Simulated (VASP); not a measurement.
Energy against volume of TaC (rock salt). Method: PBE GGA with D4 dispersion, VASP's PBE PAW potentials (set 64) (plane waves; VASP 6.6.1). Run with 520 eV cut-off, 14×14×14 Γ-centred mesh, first-order Methfessel-Paxton smearing of 0.10 eV, potentials Ta_pv C.

```json
[
 {"V (Å³/atom)": "10.752", "E (eV/atom)": "-11.38180"},
 {"V (Å³/atom)": "11.084", "E (eV/atom)": "-11.39301"},
 {"V (Å³/atom)": "11.417", "E (eV/atom)": "-11.38339"},
 {"V (Å³/atom)": "11.749", "E (eV/atom)": "-11.35593"}
]
```

Fit these four points and predict the energy of the run at 10.419 Å³/atom.

A cubic in V^(−2/3), the third-order Birch-Murnaghan form, passes through the four points with V0 = 11.09 Å³/atom and B0 = 333 GPa, and gives -11.3463 eV/atom there. The run gave -11.3462 eV/atom, +0.1 meV/atom from the fit; all five points give B0 = 334 GPa.

The compound is TaC in the rock salt structure. The cell was not relaxed at this level.
